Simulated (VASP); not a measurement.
All values below come from PBE GGA, VASP's PBE PAW potentials (set 64) (plane waves; VASP).

Input for VASP

File POSCAR:
```
Ga35ZnN36
1
    4.8683178927    -8.4321738171     0.0000000000
    4.8683178927     8.4321738171     0.0000000000
    0.0000000000     0.0000000000    10.5562839806
Ga N Zn
35 36 1
Direct
  0.2222220000   0.1111110000   0.2500000000
  0.1111110000   0.2222220000   0.0000000000
  0.2222220000   0.1111110000   0.7500000000
  0.1075820000   0.2211740000   0.4992540000
  0.2161800000   0.4414330000   0.2457970000
  0.1111110000   0.5555560000   0.0000000000
  0.2260990000   0.4435850000   0.7485860000
  0.1102450000   0.5540330000   0.5045960000
  0.2222220000   0.7777780000   0.2500000000
  0.1111110000   0.8888890000   0.0000000000
  0.2222220000   0.7777780000   0.7500000000
  0.1111110000   0.8888890000   0.5000000000
  0.5555560000   0.1111110000   0.2500000000
  0.4444440000   0.2222220000   0.0000000000
  0.5555560000   0.1111110000   0.7500000000
  0.4461440000   0.2185300000   0.4976840000
  0.5575120000   0.4476160000   0.2539430000
  0.4444440000   0.5555560000   0.0000000000
  0.5498240000   0.4400290000   0.7534860000
  0.5602940000   0.7819460000   0.2489580000
  0.4444440000   0.8888890000   0.0000000000
  0.5493940000   0.7740510000   0.7528080000
  0.4446970000   0.8860930000   0.4977150000
  0.8888890000   0.1111110000   0.2500000000
  0.7777780000   0.2222220000   0.0000000000
  0.8888890000   0.1111110000   0.7500000000
  0.7777780000   0.2222220000   0.5000000000
  0.8888890000   0.4444440000   0.2500000000
  0.7777780000   0.5555560000   0.0000000000
  0.8888890000   0.4444440000   0.7500000000
  0.7758290000   0.5530480000   0.4974090000
  0.8888890000   0.7777780000   0.2500000000
  0.7777780000   0.8888890000   0.0000000000
  0.8888890000   0.7777780000   0.7500000000
  0.7772860000   0.8904000000   0.5000870000
  0.2222220000   0.1111110000   0.4385000000
  0.1111110000   0.2222220000   0.1885000000
  0.2222220000   0.1111110000   0.9385000000
  0.1111110000   0.2222220000   0.6885000000
  0.2230530000   0.4445900000   0.4340300000
  0.1111110000   0.5555560000   0.1885000000
  0.2222220000   0.4444440000   0.9385000000
  0.1111110000   0.5555560000   0.6885000000
  0.2222220000   0.7777780000   0.4385000000
  0.1111110000   0.8888890000   0.1885000000
  0.2222220000   0.7777780000   0.9385000000
  0.1111110000   0.8888890000   0.6885000000
  0.5555560000   0.1111110000   0.4385000000
  0.4444440000   0.2222220000   0.1885000000
  0.5555560000   0.1111110000   0.9385000000
  0.4444440000   0.2222220000   0.6885000000
  0.5519610000   0.4441200000   0.4357410000
  0.4444440000   0.5555560000   0.1885000000
  0.5555560000   0.4444440000   0.9385000000
  0.4470490000   0.5578830000   0.6904340000
  0.5553230000   0.7724720000   0.4391340000
  0.4444440000   0.8888890000   0.1885000000
  0.5555560000   0.7777780000   0.9385000000
  0.4444440000   0.8888890000   0.6885000000
  0.8888890000   0.1111110000   0.4385000000
  0.7777780000   0.2222220000   0.1885000000
  0.8888890000   0.1111110000   0.9385000000
  0.7777780000   0.2222220000   0.6885000000
  0.8888890000   0.4444440000   0.4385000000
  0.7777780000   0.5555560000   0.1885000000
  0.8888890000   0.4444440000   0.9385000000
  0.7777780000   0.5555560000   0.6885000000
  0.8888890000   0.7777780000   0.4385000000
  0.7777780000   0.8888890000   0.1885000000
  0.8888890000   0.7777780000   0.9385000000
  0.7777780000   0.8888890000   0.6885000000
  0.4397140000   0.5552520000   0.4992920000
```

INCAR:
```
SYSTEM = Ga35ZnN36
PREC = Normal; ENCUT = 400; LREAL = Auto
LASPH = .TRUE.; ISYM = 0; NELECT = 294.0
EDIFF = 1E-5; NELM = 100; NELMIN = 4
ALGO = Fast; LMAXMIX = 4
ISMEAR = 0; SIGMA = 0.05
GGA = PE
IBRION = 2; NSW = 60; ISIF = 2
EDIFFG = -0.03
LWAVE = .TRUE.; LCHARG = .FALSE.
```

### KPOINTS
```
Automatic mesh
0
Gamma
1 1 1
0 0 0
```

POTCAR, in this order: Ga N Zn (PBE.64 set). Program: vasp_gam.

Output of the run:

OSZICAR:
```
...
RMM:   3    -0.436915713895E+03   -0.79348E-03   -0.18108E-02   389   0.324E-01    0.218E-01
RMM:   4    -0.436915766709E+03   -0.52814E-04   -0.33240E-03   375   0.147E-01    0.176E-01
RMM:   5    -0.436915330384E+03    0.43633E-03   -0.12995E-03   378   0.861E-02    0.687E-02
RMM:   6    -0.436915341629E+03   -0.11245E-04   -0.43901E-04   394   0.439E-02    0.282E-02
RMM:   7    -0.436915342692E+03   -0.10627E-05   -0.83966E-05   355   0.234E-02
   4 F= -.43691534E+03 E0= -.43688073E+03  d E =-.327356E-01
       N       E                     dE             d eps       ncg     rms          rms(c)
DAV:   1    -0.436916006319E+03   -0.66469E-03   -0.41940E-01   424   0.163E+00    0.131E-01
RMM:   2    -0.436916609085E+03   -0.60277E-03   -0.72056E-03   368   0.200E-01    0.780E-02
RMM:   3    -0.436916676397E+03   -0.67312E-04   -0.11610E-03   391   0.812E-02    0.599E-02
RMM:   4    -0.436916671737E+03    0.46603E-05   -0.19948E-04   384   0.354E-02    0.403E-02
RMM:   5    -0.436916648633E+03    0.23104E-04   -0.77387E-05   350   0.203E-02    0.151E-02
RMM:   6    -0.436916649684E+03   -0.10516E-05   -0.23457E-05   232   0.106E-02
   5 F= -.43691665E+03 E0= -.43688217E+03  d E =-.340426E-01
       N       E                     dE             d eps       ncg     rms          rms(c)
DAV:   1    -0.436921763053E+03   -0.51144E-02   -0.20765E+00   384   0.365E+00    0.258E-01
RMM:   2    -0.436924615368E+03   -0.28523E-02   -0.33469E-02   368   0.420E-01    0.139E-01
RMM:   3    -0.436925135708E+03   -0.52034E-03   -0.64506E-03   416   0.179E-01    0.171E-01
RMM:   4    -0.436924841691E+03    0.29402E-03   -0.72109E-04   379   0.684E-02    0.770E-02
RMM:   5    -0.436924731670E+03    0.11002E-03   -0.61817E-04   368   0.535E-02    0.302E-02
RMM:   6    -0.436924733588E+03   -0.19178E-05   -0.13264E-04   374   0.281E-02    0.146E-02
RMM:   7    -0.436924731143E+03    0.24445E-05   -0.25990E-05   254   0.131E-02
   6 F= -.43692473E+03 E0= -.43689034E+03  d E =-.808146E-02
       N       E                     dE             d eps       ncg     rms          rms(c)
DAV:   1    -0.436924926236E+03   -0.19265E-03   -0.14184E-01   400   0.954E-01    0.685E-02
RMM:   2    -0.436925131480E+03   -0.20524E-03   -0.23269E-03   368   0.110E-01    0.379E-02
RMM:   3    -0.436925169537E+03   -0.38057E-04   -0.45554E-04   417   0.468E-02    0.460E-02
RMM:   4    -0.436925148288E+03    0.21249E-04   -0.49193E-05   303   0.180E-02    0.208E-02
RMM:   5    -0.436925141059E+03    0.72288E-05   -0.43478E-05   307   0.149E-02
   7 F= -.43692514E+03 E0= -.43689077E+03  d E =-.849138E-02
       N       E                     dE             d eps       ncg     rms          rms(c)
DAV:   1    -0.436926565830E+03   -0.14175E-02   -0.51290E-01   384   0.182E+00    0.124E-01
RMM:   2    -0.436927201633E+03   -0.63580E-03   -0.77386E-03   368   0.203E-01    0.585E-02
RMM:   3    -0.436927276247E+03   -0.74614E-04   -0.12823E-03   401   0.788E-02    0.390E-02
RMM:   4    -0.436927272878E+03    0.33685E-05   -0.20102E-04   399   0.320E-02    0.390E-02
RMM:   5    -0.436927254934E+03    0.17944E-04   -0.63885E-05   348   0.200E-02    0.146E-02
RMM:   6    -0.436927254586E+03    0.34808E-06   -0.23169E-05   231   0.119E-02
   8 F= -.43692725E+03 E0= -.43689261E+03  d E =-.211353E-02
       N       E                     dE             d eps       ncg     rms          rms(c)
DAV:   1    -0.436927277374E+03   -0.22440E-04   -0.23643E-02   432   0.391E-01    0.279E-02
RMM:   2    -0.436927309464E+03   -0.32090E-04   -0.37224E-04   368   0.441E-02    0.133E-02
RMM:   3    -0.436927313843E+03   -0.43790E-05   -0.61985E-05   298   0.173E-02    0.912E-03
RMM:   4    -0.436927313860E+03   -0.16884E-07   -0.94117E-06   219   0.768E-03
   9 F= -.43692731E+03 E0= -.43689260E+03  d E =-.217280E-02
       N       E                     dE             d eps       ncg     rms          rms(c)
DAV:   1    -0.436927992990E+03   -0.67915E-03   -0.38806E-01   384   0.156E+00    0.103E-01
RMM:   2    -0.436928453363E+03   -0.46037E-03   -0.54915E-03   368   0.175E-01    0.717E-02
RMM:   3    -0.436928541087E+03   -0.87724E-04   -0.10560E-03   419   0.694E-02    0.535E-02
RMM:   4    -0.436928506573E+03    0.34514E-04   -0.13811E-04   383   0.290E-02    0.389E-02
RMM:   5    -0.436928487643E+03    0.18931E-04   -0.10055E-04   360   0.225E-02    0.954E-03
RMM:   6    -0.436928487334E+03    0.30876E-06   -0.17007E-05   228   0.123E-02
  10 F= -.43692849E+03 E0= -.43689372E+03  d E =-.117347E-02
       N       E                     dE             d eps       ncg     rms          rms(c)
DAV:   1    -0.436928488344E+03   -0.70083E-06   -0.65041E-05   392   0.248E-02    0.402E-03
RMM:   2    -0.436928488283E+03    0.60503E-07   -0.26698E-06   216   0.395E-03    0.320E-03
RMM:   3    -0.436928488202E+03    0.80754E-07   -0.25800E-07    90   0.160E-03    0.233E-03
RMM:   4    -0.436928488116E+03    0.86549E-07   -0.60578E-08    65   0.152E-03
  11 F= -.43692849E+03 E0= -.43689372E+03  d E =-.117426E-02
       N       E                     dE             d eps       ncg     rms          rms(c)
DAV:   1    -0.436928744817E+03   -0.25662E-03   -0.23454E-01   368   0.123E+00    0.834E-02
RMM:   2    -0.436929040590E+03   -0.29577E-03   -0.34701E-03   368   0.137E-01    0.588E-02
RMM:   3    -0.436929087291E+03   -0.46702E-04   -0.63951E-04   414   0.550E-02    0.459E-02
RMM:   4    -0.436929057959E+03    0.29333E-04   -0.86023E-05   372   0.238E-02    0.260E-02
RMM:   5    -0.436929047550E+03    0.10408E-04   -0.73999E-05   334   0.187E-02    0.858E-03
RMM:   6    -0.436929047411E+03    0.13906E-06   -0.12025E-05   220   0.998E-03
  12 F= -.43692905E+03 E0= -.43689433E+03  d E =-.559295E-03
       N       E                     dE             d eps       ncg     rms          rms(c)
DAV:   1    -0.436929055905E+03   -0.83547E-05   -0.30262E-03   432   0.140E-01    0.928E-03
RMM:   2    -0.436929059084E+03   -0.31787E-05   -0.41410E-05   267   0.153E-02    0.845E-03
RMM:   3    -0.436929059077E+03    0.68703E-08   -0.63544E-06   201   0.681E-03    0.466E-03
RMM:   4    -0.436929058633E+03    0.44404E-06   -0.14958E-06   187   0.352E-03
  13 F= -.43692906E+03 E0= -.43689433E+03  d E =-.570517E-03
       N       E                     dE             d eps       ncg     rms          rms(c)
DAV:   1    -0.436929062262E+03   -0.31854E-05   -0.11143E-01   368   0.850E-01    0.606E-02
RMM:   2    -0.436929223604E+03   -0.16134E-03   -0.18425E-03   368   0.971E-02    0.277E-02
RMM:   3    -0.436929246509E+03   -0.22905E-04   -0.30446E-04   407   0.373E-02    0.258E-02
RMM:   4    -0.436929242586E+03    0.39226E-05   -0.42428E-05   278   0.154E-02
  14 F= -.43692924E+03 E0= -.43689452E+03  d E =-.183954E-03
       N       E                     dE             d eps       ncg     rms          rms(c)
DAV:   1    -0.436929258502E+03   -0.11993E-04   -0.74494E-03   384   0.221E-01    0.157E-02
RMM:   2    -0.436929271146E+03   -0.12644E-04   -0.14274E-04   365   0.276E-02    0.642E-03
RMM:   3    -0.436929272308E+03   -0.11620E-05   -0.17949E-05   227   0.106E-02    0.467E-03
RMM:   4    -0.436929272165E+03    0.14306E-06   -0.34110E-06   211   0.518E-03
  15 F= -.43692927E+03 E0= -.43689457E+03  d E =-.213532E-03
       N       E                     dE             d eps       ncg     rms          rms(c)
DAV:   1    -0.436929279311E+03   -0.70031E-05   -0.85560E-02   368   0.749E-01    0.488E-02
RMM:   2    -0.436929395857E+03   -0.11655E-03   -0.13399E-03   368   0.843E-02    0.282E-02
RMM:   3    -0.436929416268E+03   -0.20411E-04   -0.24180E-04   406   0.336E-02    0.235E-02
RMM:   4    -0.436929410367E+03    0.59011E-05   -0.31472E-05   261   0.139E-02
  16 F= -.43692941E+03 E0= -.43689475E+03  d E =-.138202E-03
```

**OUTCAR**
```
------------------------ aborting loop because EDIFF is reached ----------------------------------------
  FORCE on cell =-STRESS in cart. coord.  units (eV):
  Direction    XX          YY          ZZ          XY          YZ          ZX
  --------------------------------------------------------------------------------------
  Total      -34.8141875    -34.3744743    -40.3024521     -0.0562932      0.0134203     -0.0660444
  in kB      -64.3587065    -63.5458375    -74.5045014     -0.1040655      0.0248092     -0.1220920
  external PRESSURE =     -67.4696818 kB  Pullay stress =       0.0000000 kB
  volume of cell :      866.68
      direct lattice vectors                 reciprocal lattice vectors
     4.868317893 -8.432173817  0.000000000     0.102704879 -0.059296690  0.000000000
     4.868317893  8.432173817  0.000000000     0.102704879  0.059296690  0.000000000
     0.000000000  0.000000000 10.556283981     0.000000000  0.000000000  0.094730305
  FREE ENERGIE OF THE ION-ELECTRON SYSTEM (eV)
  ---------------------------------------------------
  free  energy   TOTEN  =      -436.9294103670 eV

  energy  without entropy=     -436.8600903448  energy(sigma->0) =     -436.89475036

 reached required accuracy - stopping structural energy minimisation
```
(Selected blocks of OUTCAR.)

CONTCAR:
```
Ga35ZnN36
   1.00000000000000
     4.8683178927000004   -8.4321738171000007    0.0000000000000000
     4.8683178927000004    8.4321738171000007    0.0000000000000000
     0.0000000000000000    0.0000000000000000   10.5562839805999999
  Ga              N               Zn
    35    36     1
Direct
     0.2220184951508525    0.1108924870443877    0.2496086315603415
     0.1109630568820684    0.2218196092703413    0.9996439166466105
     0.2219808177938569    0.1108161281076131    0.7503207253787594
     0.1113910528613604    0.2221307169250196    0.5005512235190256
     0.2215255415193925    0.4440491205077496    0.2499539791529082
     0.1108513357962898    0.5556468964604407    0.9996394212638509
     0.2221502525291412    0.4442533420031846    0.7504095737510855
     0.1112205995780055    0.5555405744052834    0.5006372519640130
     0.2220891866028747    0.7777696793649641    0.2496773700276163
     0.1110171846490586    0.8887441742347026    0.9996077687161846
     0.2220076556505550    0.7773803118879464    0.7503686005542791
     0.1108490759193453    0.8886687049582392    0.5003041576407293
     0.5555566863314820    0.1109883561517279    0.2496701224787010
     0.4441024852053440    0.2217737140342745    0.9996002792228418
     0.5556130067582968    0.1108902951537864    0.7504812578398350
     0.4437359243688195    0.2220565968408832    0.5005790832869677
     0.5554093409754162    0.4440280061352109    0.2499630697160074
     0.4443040284133450    0.5554256451972952    0.9995362092454514
     0.5550106656725291    0.4441848499047461    0.7504854673394818
     0.5555680172712242    0.7779107659901305    0.2499158493218458
     0.4440997606686458    0.8888139632032839    0.9995776833822430
     0.5551383117262793    0.7770065179745114    0.7504028155449328
     0.4436979897156997    0.8876993830091333    0.5006727738462775
     0.8886214717074319    0.1110629609217199    0.2496105363959687
     0.7776926324240556    0.2221124690539539    0.0001010326695683
     0.8885345170149953    0.1109454499950463    0.7504017831209162
     0.7775357239399886    0.2219031719379378    0.5003949528994124
     0.8885544212882008    0.4441687031167414    0.2496871385852982
     0.7779538292002653    0.5557007414469124    0.9996960036733140
     0.8884063619176131    0.4438763083793542    0.7504328367863680
     0.7771426100565535    0.5556396799387894    0.5006638745902385
     0.8888157991804659    0.7777411164855791    0.2497687103955652
     0.7780637534174260    0.8888927317172776    0.9996390429679235
     0.8885744528233693    0.7774146278038060    0.7504091105345756
     0.7771830989408605    0.8877889132332930    0.5006839506681876
     0.2219433262157624    0.1108404592346573    0.4381660508635629
     0.1108259318250806    0.2217626197558343    0.1879066715285259
     0.2220405207150948    0.1108618689715052    0.9381991738195927
     0.1108121031274490    0.2218215649413590    0.6883842378168378
     0.2174273754415607    0.4419264720504761    0.4365730053064419
     0.1107726351626978    0.5556560564470563    0.1880296665715188
     0.2216355697087651    0.4441022041875562    0.9386815247909245
     0.1106715299193091    0.5552338114429091    0.6883613214637555
     0.2219224716668442    0.7774515325426282    0.4382113881231798
     0.1109038105152252    0.8887351829208424    0.1880355527491306
     0.2220524730222796    0.7776117037850573    0.9382455748607121
     0.1108511789779405    0.8885075053343864    0.6883561468130157
     0.5551716226052269    0.1106589565457506    0.4381883596842196
     0.4440946567346273    0.2217046179255121    0.1879050653530639
     0.5556134895141838    0.1110176431441893    0.9383762795673454
     0.4441556543578707    0.2217297323120750    0.6884156259981214
     0.5573122071229039    0.4419377375727599    0.4365699812648059
     0.4441601340103385    0.5553431791366161    0.1879343135510246
     0.5555793888081862    0.4440675049878089    0.9387082226245448
     0.4440529366582975    0.5551096945961785    0.6918377429823258
     0.5573987758476350    0.7816835414467835    0.4366100355518807
     0.4441351242662088    0.8888584894834204    0.1879356978954100
     0.5556805303116347    0.7780236472262754    0.9386363649762697
     0.4442004884374135    0.8885628925753665    0.6884761465312963
     0.8885513055823414    0.1107146053969971    0.4381411764040678
     0.7776049038901768    0.2221422607167106    0.1884351163271243
     0.8887456725367239    0.1110980919821369    0.9383315671012722
     0.7775196825353051    0.2219013245376073    0.6883623084883902
     0.8884594714291596    0.4441702088175755    0.4381790722709372
     0.7778110178427166    0.5556401768476769    0.1880236249780646
     0.8886758213171203    0.4442030027448232    0.9383900776931553
     0.7774403177132100    0.5552609892623378    0.6884785912128053
     0.8885661189949109    0.7774010566975050    0.4382640528337864
     0.7779059872595040    0.8888742621586690    0.1879431423367408
     0.8889049168045544    0.7776958518510414    0.9382766948736000
     0.7776220893876103    0.8885805714099103    0.6884535210669273
     0.4440296157830080    0.5551832662147383    0.5018346990382354
```

At this cut-off the stress carries a Pulay error, which pulls relaxed volumes low. The cell is charged, with a uniform compensating background, so its pressure depends on the arbitrary zero of the potential and isn't that of a real crystal. The cell was held fixed. The supercell is sampled at Γ alone, which is coarse: total energies, pressure and levels can be off, energies of defects by several tenths of an eV.

The cell is a supercell with a defect, built from GaN (wurtzite): Zn_Ga, charge +3. Zn on a Ga site is a single acceptor, so this charge leaves four holes in the top valence levels, which are partly filled by smearing: it is a formal test charge, not a stable charge state of the defect. The run is not spin-polarised, so no state with unpaired spins was tried.
